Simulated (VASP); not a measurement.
A convergence study with VASP on Cr (bcc, AFM order): a few settings are varied, all else stays as given below, so the limit is that of these other settings. The cell's lengths are 1 % over those of the tabulated start and one atom is moved, so it is off equilibrium.

```yaml
crystal:
  lattice:
    - [2.90880, 0.00000, 0.00000]
    - [0.00000, 2.90880, 0.00000]
    - [0.00000, 0.00000, 2.90880]
  atoms:
    - { symbol: Cr, position: [0.00000, 0.00000, 0.00000], spin: 1.5 }
    - { symbol: Cr, position: [0.52083, 0.50000, 0.50000], spin: -1.5 }
```

These are PBE GGA, VASP's PBE PAW potentials (set 64) (plane waves; VASP 6.6.1) values and carry that method's errors. The last row used: LREAL = Auto, 600 eV cut-off, 10×10×10 Γ-centred mesh, first-order Methfessel-Paxton smearing of 0.10 eV, potentials Cr_pv.

| setting | E (eV/atom) | pressure (GPa) | largest force (eV/Å) | plane waves |
|---|---|---|---|---|
| ENCUT = 300, LREAL = .FALSE., PREC = Normal | -9.5152 | -7.67 | 0.317 | 304 |
| ENCUT = 400, LREAL = .FALSE., PREC = Normal | -9.5117 | -7.83 | 0.319 | 468 |
| ENCUT = 500, LREAL = .FALSE., PREC = Normal | -9.5132 | -6.54 | 0.321 | 639 |
| ENCUT = 600, LREAL = .FALSE., PREC = Normal | -9.5132 | -6.43 | 0.320 | 840 |
| ENCUT = 500, LREAL = .FALSE., PREC = Accurate | -9.5132 | -6.53 | 0.321 | 639 |
| ENCUT = 600, LREAL = .FALSE., PREC = Accurate | -9.5132 | -6.44 | 0.321 | 840 |
| ENCUT = 300, LREAL = Auto, PREC = Normal | -9.5150 | -7.66 | 0.317 | 304 |
| ENCUT = 400, LREAL = Auto, PREC = Normal | ___ | ___ | 0.318 | 468 |
| ENCUT = 500, LREAL = Auto, PREC = Normal | -9.5153 | -6.64 | 0.315 | 639 |
| ENCUT = 600, LREAL = Auto, PREC = Normal | -9.5144 | -6.42 | 0.321 | 840 |
| ENCUT = 300, LREAL = Auto, PREC = Accurate | -9.5188 | -7.46 | 0.318 | 304 |
| ENCUT = 400, LREAL = Auto, PREC = Accurate | -9.5120 | -7.88 | 0.319 | 468 |
| ENCUT = 500, LREAL = Auto, PREC = Accurate | ___ | ___ | 0.321 | 639 |
| ENCUT = 600, LREAL = Auto, PREC = Accurate | -9.5140 | -6.47 | 0.321 | 840 |

### Question
Complete the blanks.

### Answer

- ENCUT = 500, LREAL = Auto, PREC = Accurate, E (eV/atom): -9.5133
- ENCUT = 500, LREAL = Auto, PREC = Accurate, pressure (GPa): -6.58
- ENCUT = 400, LREAL = Auto, PREC = Normal, E (eV/atom): -9.5145
- ENCUT = 400, LREAL = Auto, PREC = Normal, pressure (GPa): -7.60

Left out are rungs that failed or repeat a setting and relaxations that didn't move; long series are thinned to 24 rows.

The compound is Cr in the bcc, AFM order structure. The cell was not relaxed at this level, it is distorted from the ideal structure. The spin order is the one that the start imposed; others were not tried in this run.
